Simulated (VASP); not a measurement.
# Ir in VASP: relaxation of the atoms with LDA

Aim: the relaxation of the atoms of Ir with LDA.

Everything below comes from runs of VASP 6.6.1. Logs are shortened: lines on timing, memory, paths and dates and some standing lists are left out, and cuts for length are marked.

### 1 The cell of the first run

The cell holds a slab with vacuum, 11 atoms: a = 2.715 Å, b = 9.006 Å, c = 22.856 Å, α = 90.00°, β = 90.00°, γ = 98.67°.

### 2 Relaxation of the atoms, LDA

The input, INCAR:

```
SYSTEM = Ir
ALGO = Normal ; DIPOL = 0.5 0.5 0.500
EDIFF = 1E-7 ; EDIFFG = -0.015
ENCUT = 520 ; GGA = CA
IBRION = 2 ; IDIPOL = 3
ISIF = 2 ; ISMEAR = -1
ISYM = 0 ; KPAR = 4
LASPH = .True. ; LCHARG = .False.
LDIPOL = .True. ; LREAL = .False.
LWAVE = .False. ; NELM = 60
NSW = 100 ; PREC = Accurate
SIGMA = 0.1
```

The input, KPOINTS:

```
k-points
0
Gamma
  10 3 1
  0 0 0
```

The input, POSCAR:

```
Ir
1.0
    2.7152900400      0.0000000000      0.0000000000
   -1.3576450200      8.9026737600      0.0000000000
    0.0000000000      0.0000000000     22.8559451008
Ir
11
Selective dynamics
Direct
    0.1162790700      0.2325581400      0.3718944880  F F F
    0.4883720900      0.9767441900      0.3975155904  F F F
    0.8604651200      0.7209302300      0.4231366928  F F F
    0.2325581400      0.4651162800      0.4487577952  T T T
    0.6046511600      0.2093023300      0.4743788976  T T T
    0.9767441900      0.9534883700      0.5000000000  T T T
    0.3488372100      0.6976744200      0.5256211024  T T T
    0.7209302300      0.4418604700      0.5512422048  T T T
    0.0930232600      0.1860465100      0.5768633072  T T T
    0.4651162800      0.9302325600      0.6024844096  T T T
    0.8372093000      0.6744186000      0.6281055120  T T T
```

Potentials or basis: VASP PAW LDA potentials, release 64 (Ir).

Launch:

```bash
$ cat potpaw_LDA.64/Ir/POTCAR > POTCAR
$ mpirun -np 4 vasp_std > vasp.out
```

OUTCAR:

```text
SYSTEM = Ir
   EDIFF = 1E-7
   EDIFFG = -0.015
   ENCUT = 520
   GGA = CA
   IBRION = 2
   ISIF = 2
   ISMEAR = -1
   ISYM = 0
   LASPH = .True.
   LREAL = .False.
   NELM = 60
   NSW = 100
   PREC = Accurate

 ion  position               nearest neighbor table
   1  0.116  0.233  0.372-   2 2.72   2 2.72   5 2.72   5 2.72   4 2.72
   2  0.488  0.977  0.398-   1 2.72   1 2.72   6 2.72   5 2.72   6 2.72   3 2.72   3 2.72
   3  0.860  0.721  0.423-   4 2.72   4 2.72   7 2.72   7 2.72   6 2.72   2 2.72   2 2.72
   4  0.233  0.465  0.449-   5 2.72   3 2.72   5 2.72   3 2.72   8 2.72   8 2.72   1 2.72   7 2.72

   5  0.605  0.209  0.474-   4 2.72   4 2.72   1 2.72   9 2.72   1 2.72   8 2.72   2 2.72   9 2.72
                             6 2.72   6 2.72
   6  0.977  0.953  0.500-   7 2.72   7 2.72  10 2.72   2 2.72  10 2.72   9 2.72   3 2.72   2 2.72
                             5 2.72   5 2.72
   7  0.349  0.698  0.526-   8 2.72   6 2.72   8 2.72   6 2.72   3 2.72  11 2.72  11 2.72   3 2.72
                            10 2.72   4 2.72
   8  0.721  0.442  0.551-  11 2.72   7 2.72   7 2.72   4 2.72   4 2.72   5 2.72   9 2.72   9 2.72

   9  0.093  0.186  0.577-  10 2.72  10 2.72   5 2.72   6 2.72   5 2.72   8 2.72   8 2.72
  10  0.465  0.930  0.602-   9 2.72   9 2.72   6 2.72   6 2.72   7 2.72  11 2.72  11 2.72
  11  0.837  0.674  0.628-   8 2.72   7 2.72   7 2.72  10 2.72  10 2.72

IMPORTANT INFORMATION: All symmetrisations will be switched off!
NOSYMM: (Re-)initialisation of all symmetry stuff for point group C_1.

----------------------------------------------------------------------------------------

                                     Primitive cell

  volume of cell :     552.5046

  direct lattice vectors                    reciprocal lattice vectors
     2.715290040  0.000000000  0.000000000     0.368284782  0.056162903  0.000000000
    -1.357645020  8.902673760  0.000000000     0.000000000  0.112325805  0.000000000
     0.000000000  0.000000000 22.855945101     0.000000000  0.000000000  0.043752293

  length of vectors
     2.715290040  9.005598263 22.855945101     0.372542551  0.112325805  0.043752293

  position of ions in fractional coordinates (direct lattice)
     0.116279070  0.232558140  0.371894488
     0.488372090  0.976744190  0.397515590
     0.860465120  0.720930230  0.423136693
     0.232558140  0.465116280  0.448757795
     0.604651160  0.209302330  0.474378898
     0.976744190  0.953488370  0.500000000
     0.348837210  0.697674420  0.525621102
[... 150 lines left out ...]

  energy without entropy =     -102.82916284  energy(sigma->0) =     -103.10535184

------------------------ aborting loop because EDIFF is reached ----------------------------------------

  FORCE on cell =-STRESS in cart. coord.  units (eV):
  Direction    XX          YY          ZZ          XY          YZ          ZX
  --------------------------------------------------------------------------------------
  -------------------------------------------------------------------------------------
  Total      -26.0197908    -23.9127242    -17.3464883      0.0497568      0.9136925      0.0190142
  in kB      -75.4533478    -69.3431821    -50.3021190      0.1442870      2.6495662      0.0551384
  external PRESSURE =     -65.0328830 kB  Pullay stress =       0.0000000 kB
[... 116 lines left out ...]
  FREE ENERGIE OF THE ION-ELECTRON SYSTEM (eV)
  ---------------------------------------------------
  free  energy   TOTEN  =      -103.6675020248 eV

  energy  without entropy=     -103.1523221030  energy(sigma->0) =     -103.40991206

 dipolmoment           0.000000      0.000000     -0.000010 electrons x Angstroem

[... ionic steps 4 to 19 ...]

--------------------------------------- Ionic step       20  -------------------------------------------

 number of electron      99.0000003 magnetization

------------------------ aborting loop because EDIFF is reached ----------------------------------------
[... 42 lines left out ...]
 number of electron      99.0000003 magnetization

------------------------ aborting loop because EDIFF is reached ----------------------------------------

 vacuum level on the upper side and lower side of the slab       (xc-potential included)        -0.053        -0.093

  FORCE on cell =-STRESS in cart. coord.  units (eV):
  Direction    XX          YY          ZZ          XY          YZ          ZX
  --------------------------------------------------------------------------------------
  -------------------------------------------------------------------------------------
  Total      -17.9226269    -15.1076084     -0.6567416      0.0440654      0.7913625      0.0001904
  in kB      -51.9728315    -43.8097154     -1.9044486      0.1277828      2.2948282      0.0005523
  external PRESSURE =     -32.5623318 kB  Pullay stress =       0.0000000 kB
[... 32 lines left out ...]
--------------------------------------- Ionic step       22  -------------------------------------------

 number of electron      99.0000003 magnetization

 dipolmoment           0.000000      0.000000      0.004891 electrons x Angstroem

 Free energy of the ion-electron system (eV)
  ---------------------------------------------------
  ext. energy  EPLUGINS =         0.00000000
  ---------------------------------------------------
  free energy    TOTEN  =      -103.89893339 eV

  energy without entropy =     -103.41203353  energy(sigma->0) =     -103.65548346

 E-fermi :  -1.1383     XC(G=0):  -4.8982

 val. band max:       -1.1386140062   @ k =  -0.4000   0.3333   0.0000
 cond. band min:      -1.1361523030   @ k =   0.3000  -0.0000   0.0000
 fundamental gap:      0.0024617031
 Fermi energy:        -1.1383245048

 k-point     1 :       0.0000    0.0000    0.0000
  band No.  band energies     occupation
      1     -11.3453      2.00000
      2      -9.5521      2.00000
      3      -9.1972      2.00000
      4      -9.0471      2.00000
      5      -8.5224      2.00000
      6      -8.3566      2.00000
[... 981 lines left out ...]
     58      -0.4007      0.00125
     59      -0.3080      0.00050

------------------------ aborting loop because EDIFF is reached ----------------------------------------

 vacuum level on the upper side and lower side of the slab       (xc-potential included)         0.003        -0.036

  FORCE on cell =-STRESS in cart. coord.  units (eV):
  Direction    XX          YY          ZZ          XY          YZ          ZX
  --------------------------------------------------------------------------------------
  -------------------------------------------------------------------------------------
  Total      -17.9298327    -15.1308904     -0.6876419      0.0443631      0.7739742     -0.0000359
  in kB      -51.9937272    -43.8772296     -1.9940547      0.1286462      2.2444048     -0.0001041
  external PRESSURE =     -32.6216705 kB  Pullay stress =       0.0000000 kB
[... 26 lines left out ...]
  FREE ENERGIE OF THE ION-ELECTRON SYSTEM (eV)
  ---------------------------------------------------
  free  energy   TOTEN  =      -103.8989333885 eV

  energy  without entropy=     -103.4120335309  energy(sigma->0) =     -103.65548346

 reached required accuracy - stopping structural energy minimisation

 vacuum level on the upper side and lower side of the slab         4.444         4.407
```

It took 47 min on 4 MPI ranks of Intel Xeon 6975P-C (Granite Rapids), shared host; peak memory 0.72 GiB.

Results:

```
Free energy               : -103.8989 eV
Energy gained by relaxing : 47.0 meV/atom
Ionic steps               : 22
```

The path:
```
step  energy change (eV)  largest force on free atoms (eV/Å)  pressure (GPa)
   1              0.0000                              2.0151           -6.50
   2             -0.2339                              0.9258           -5.64
   3             -0.2860                              1.3912           -4.91
   4             -0.4217                              0.5200           -4.31
   5             -0.4540                              0.5422           -3.79
   6             -0.4927                              0.2691           -3.53
   7             -0.4945                              0.2745           -3.45
   8             -0.5035                              0.1610           -3.32
   9             -0.5035                              0.1677           -3.32
  10             -0.5090                              0.1200           -3.32
  11             -0.5121                              0.1327           -3.31
  12             -0.5155                              0.0784           -3.29
  13             -0.5156                              0.0705           -3.29
  14             -0.5161                              0.0474           -3.31
  15             -0.5161                              0.0444           -3.30
  16             -0.5166                              0.0365           -3.29
  17             -0.5167                              0.0444           -3.27
  18             -0.5171                              0.0237           -3.26
  19             -0.5171                              0.0377           -3.26
  20             -0.5173                              0.0177           -3.26
  21             -0.5173                              0.0214           -3.26
  22             -0.5174                              0.0079           -3.26
```

Final structure:
```cif
data_structure
_symmetry_space_group_name_H-M 'P 1'
_symmetry_Int_Tables_number 1
_cell_length_a 2.7153
_cell_length_b 9.0056
_cell_length_c 22.8559
_cell_angle_alpha 90.000
_cell_angle_beta 90.000
_cell_angle_gamma 98.671
_cell_volume 552.50
loop_
_atom_site_label
_atom_site_type_symbol
_atom_site_fract_x
_atom_site_fract_y
_atom_site_fract_z
_atom_site_occupancy
Ir1 Ir 0.11628 0.23256 0.37189 1
Ir2 Ir 0.48837 0.97674 0.39752 1
Ir3 Ir 0.86047 0.72093 0.42314 1
Ir4 Ir 0.23434 0.46848 0.44404 1
Ir5 Ir 0.60833 0.21659 0.46930 1
Ir6 Ir 0.97795 0.95578 0.49549 1
Ir7 Ir 0.34678 0.69389 0.52090 1
Ir8 Ir 0.72118 0.44253 0.54701 1
Ir9 Ir 0.09394 0.18799 0.56810 1
Ir10 Ir 0.46858 0.93657 0.59410 1
Ir11 Ir 0.84578 0.69155 0.61670 1
```

Caveat: spin-orbit coupling is left out, which moves the levels of the heavy elements.
